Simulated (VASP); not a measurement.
CdSiO$_{3}$ (distorted cubic perovskite), LDA single-point calculation: the unnamed code's output and VASP's

```xyz
5
Lattice="3.5694 0.0441 -0.0916 0.0441 3.6128 -0.0080 -0.0916 -0.0080 3.6209" Properties=species:S:1:pos:R:3 pbc="T T T"
Cd    3.5772    3.6087   -0.0827
Si    1.7756    1.8267    1.8156
O     1.6795    1.8675    3.5072
O     1.6946    0.0812    1.8818
O    -0.0162    1.8950    1.7938
```

The unnamed code printed

```
SCF 1 converged in 7 iterations: F = -10394.067821 eV  dr2 = 3.49e-8
  greatest PAW one-centre occupation: 1.000 electrons in one spin orbital (limit 2), on the Cd atom at site 0 (counted from 0), in its partial waves of l = 0
SCF converged after 7 iterations
Free energy (F): -10394.067821 eV
Harris-Foulkes:  -10394.067821 eV  (|F-HF|=1.19e-8)
Internal energy: -10394.067821 eV  (E = F + TS)
E sigma→0 (E₀):  -10394.067821 eV
Entropy (-TS):   -0.000000 eV (-0.000 meV/atom)
Fermi energy:    12.882599 eV
--- Per-component energies (eV) ---
  E_band       = -296.856297
  E_kinetic    = 1084.330991
  E_local      = -3668.644064  (includes V_loc(G=0)·N_el)
  E_nonlocal   = 216.274084
  E_hartree    = 1642.195508
  E_xc         = -450.314025
  E_vxc        = -551.846328  (∫ρ·V_xc dr)
  E_paw        = -4879.445894  (= ΣΔE_a)
  E_vpaw       = -661.368360  (= ΣTr[D̂ρ^β])
  E_aug_tail   = 0.007673  (compensation charges beyond the density's cutoff)
  E_ewald      = -4339.613758
  E_core_change = 1.141664  (= ΣΔE_core)
  E_smearing   = -0.000000  (= −TS)
  E_closure    = -0.000000  (closes the sum)
  Σ components = -10394.067821   (vs F -10394.067821, Δ=0.00e0)
--- Forces (eV/Å), atoms counted from 1 ---
  atom   1  Cd     0.18517210     0.11802288     0.08380452
  atom   2  Si    -0.26794948     0.35763829    -0.99997142
  atom   3  O      0.42305198     0.03076555     2.52345198
  atom   4  O      0.37832254    -0.44157807    -0.87425682
  atom   5  O     -0.71864314    -0.06485536    -0.73299567
  max |Σ_I F_I| component: 4.60e-5 eV/Å
--- Stress (GPa, compression-positive) ---
       -9.158865      -3.925206       8.761503
       -3.925206      -7.352040       1.420038
        8.761503       1.420038      -5.075124
  P = ⅓ Tr σ = -7.1953 GPa (-71.953 kbar)
--- Band table (eV; the first three rows and the last of 112) ---
  k-point 0: bands = ["-88.2829", "-49.4602", "-49.4563", "-49.4495", "-8.1089", "-4.2781", "-4.2488", "4.7922", "4.8487", "4.9680", "5.4103", "5.4846", "5.5099", "5.5594", "5.6263", "10.4966", "10.6408", "10.7843", "10.9202", "11.1245", "11.3503", "13.1298", "15.9777", "23.6317", "23.8356", "24.0492"]
  k-point 1: bands = ["-88.2829", "-49.4601", "-49.4567", "-49.4497", "-7.9386", "-4.5443", "-4.2232", "4.6135", "4.6711", "5.0779", "5.2978", "5.4956", "5.5642", "5.8518", "5.8866", "9.8745", "10.4417", "10.6462", "10.9041", "11.0583", "11.2570", "13.9480", "16.7591", "22.8006", "23.7346", "24.0333"]
  k-point 2: bands = ["-88.2829", "-49.4601", "-49.4576", "-49.4500", "-7.4946", "-5.1778", "-4.1702", "4.3839", "4.4212", "4.9986", "5.4621", "5.5204", "5.8020", "6.3049", "6.4302", "8.5240", "9.8046", "9.9702", "11.0525", "11.2237", "11.5293", "15.6997", "18.3413", "20.6308", "23.3005", "23.6534"]
  k-point 111: bands = ["-88.2827", "-49.4624", "-49.4587", "-49.4518", "-5.6595", "-5.4057", "-5.2960", "1.0718", "5.6820", "5.7132", "5.7302", "5.7403", "5.7630", "6.5382", "6.5716", "6.6807", "9.3593", "9.4350", "12.3067", "12.3874", "12.4888", "14.3074", "20.5396", "20.8605", "21.4215", "23.5049"]
```

Datasets and cutoffs are each program's own. VASP's cell holds 34 valence electrons and the unnamed code's 42. LDA means the Perdew–Zunger form with relativistic exchange in VASP and the Perdew–Wang form in the unnamed code. The unnamed code's stress includes a Pulay correction; VASP's doesn't.

What does VASP give for the same cell and level of theory?

gap between bands v and c on the k mesh 0.49 eV; least direct gap on the k mesh 1.77 eV; pressure -5.7 GPa; largest force 2.64 eV/Å.

From OUTCAR

```
k-points           NKPTS =    112   k-points in BZ     NKDIM =    112   number of bands    NBANDS=     25

   NELECT =      34.0000    total number of electrons

   dimension x,y,z NGX =    28 NGY =   28 NGZ =   28
   dimension x,y,z NGXF=    56 NGYF=   56 NGZF=   56

  energy-cutoff  :      520.00
  volume of cell :       46.66
      direct lattice vectors                 reciprocal lattice vectors
     3.569400000  0.044100000 -0.091600000     0.280383054 -0.003406834  0.007085485
     0.044100000  3.612800000 -0.008000000    -0.003406834  0.276836372  0.000525456
    -0.091600000 -0.008000000  3.620900000     0.007085485  0.000525456  0.276354838

 k-points in reciprocal lattice and weights: KPOINTS created by Atomic Simulation Env
   0.00000000  0.00000000  0.00000000       0.005
   0.16666667 -0.00000000  0.00000000       0.009
   0.33333333 -0.00000000  0.00000000       0.009
   0.50000000 -0.00000000  0.00000000       0.005
   0.00000000  0.16666667 -0.00000000       0.009
   0.16666667  0.16666667  0.00000000       0.009
   0.33333333  0.16666667  0.00000000       0.009
   0.50000000  0.16666667  0.00000000       0.009
   ...

 E-fermi :   5.9470

 k-point     1 :       0.0000    0.0000    0.0000
  band No.  band energies     occupation
      1     -15.0527      2.00000
      2     -11.2071      2.00000
      3     -11.1784      2.00000
      4      -2.1654      2.00000
      5      -2.1073      2.00000
      6      -1.9883      2.00000
      7      -1.5489      2.00000
      8      -1.4751      2.00000
      9      -1.4494      2.00000
     10      -1.4005      2.00000
     11      -1.3315      2.00000
     12       3.5668      2.00000
     13       3.7127      2.00000
     14       3.8538      2.00000
     15       3.9957      2.00000
     16       4.1910      2.00000
     17       4.4204      2.00000
     18       6.1898      0.00001
     19       9.0313      0.00000
     20      16.6735      0.00000
     21      16.8800      0.00000
     22      17.0958      0.00000
     23      18.0963      0.00000
     24      18.3823      0.00000
     25      18.9519      0.00000

 k-point     2 :       0.1667   -0.0000    0.0000
  band No.  band energies     occupation
      1     -14.8700      2.00000
      2     -11.4852      2.00000
      3     -11.1485      2.00000
      4      -2.3636      2.00000
      5      -2.2372      2.00000
      6      -1.9230      2.00000
      7      -1.6467      2.00000
      8      -1.4836      2.00000
      9      -1.4577      2.00000
     10      -1.1007      2.00000
     11      -1.0092      2.00000
     12       2.8938      2.00000
     13       3.5466      2.00000
     14       3.7579      2.00000
     15       3.9623      2.00000
     16       4.1375      2.00000
     17       4.2349      2.00000
     18       7.0730      0.00000
     19       9.8279      0.00000
     20      15.9464      0.00000
     21      16.7556      0.00000
     22      16.9202      0.00000
     23      17.2137      0.00000
     24      18.6200      0.00000
     25      19.3286      0.00000

 k-point     3 :       0.3333   -0.0000    0.0000
  band No.  band energies     occupation
      1     -14.3830      2.00000
      2     -12.1625      2.00000
      3     -11.0871      2.00000
      4      -2.5947      2.00000
      5      -2.5208      2.00000
      6      -1.9614      2.00000
      7      -1.4877      2.00000
      8      -1.4542      2.00000
      9      -1.2803      2.00000
     10      -0.5668      2.00000
     11      -0.4885      2.00000
     12       1.4960      2.00000
     13       2.9098      2.00000
     14       2.9775      2.00000
     15       4.1418      2.00000
     16       4.3293      2.00000
     17       4.4979      2.00000
     18       8.8852      0.00000
     19      11.4717      0.00000
     20      13.7431      0.00000
     21      16.4109      0.00000
     22      16.5308      0.00000
     23      17.1015      0.00000
     24      18.7245      0.00000
     25      19.6327      0.00000

 k-point     4 :       0.5000   -0.0000    0.0000
  band No.  band energies     occupation
      1     -13.9796      2.00000
      2     -12.6600      2.00000
      3     -11.0558      2.00000
      4      -2.6867      2.00000
      5      -2.6235      2.00000
      6      -2.1165      2.00000
      7      -1.4563      2.00000
      8      -1.2731      2.00000
      9      -0.9304      2.00000
     10      -0.2459      2.00000
     11      -0.1929      2.00000
     12       0.6522      2.00000
     13       2.4939      2.00000
     14       2.5316      2.00000
     15       4.1786      2.00000
     16       4.4981      2.00000
     17       4.6561      2.00000
     18      10.5209      0.00000
     19      12.0033      0.00000
     20      12.5491      0.00000
     21      16.1690      0.00000
     22      16.2937      0.00000
     23      17.1319      0.00000
     24      17.4821      0.00000
     25      20.0322      0.00000

 ...

  Total       -2.2237809     -1.7074477     -1.0157002     -1.1572293      0.4144932      2.5809657
  in kB      -76.3652900    -58.6342586    -34.8794457    -39.7395959     14.2338193     88.6311243
  external PRESSURE =     -56.6263314 kB  Pullay stress =       0.0000000 kB

 POSITION                                       TOTAL-FORCE (eV/Angst)
 -----------------------------------------------------------------------------------
      3.57718      3.60874     -0.08266         0.193469      0.168476      0.105114
      1.77564      1.82669      1.81563        -0.266305      0.386659     -1.078102
      1.67953      1.86745      3.50715         0.422598      0.009814      2.603966
      1.69462      0.08122      1.88182         0.371118     -0.476072     -0.893379
     -0.01624      1.89499      1.79378        -0.720880     -0.088877     -0.737598
 -----------------------------------------------------------------------------------
    total drift:                               -0.000378      0.000251      0.000455

  FREE ENERGIE OF THE ION-ELECTRON SYSTEM (eV)
  ---------------------------------------------------
  free  energy   TOTEN  =       -33.9573571973 eV

  energy  without entropy=      -33.9573571703  energy(sigma->0) =      -33.95735718
```

The LDA single point behind this (5 atoms in its input) took 42 s of wall time on one MPI rank of Intel Xeon 6975P-C. Command: `mpirun -np 1 vasp_std`. The host was shared, so the time is rough.
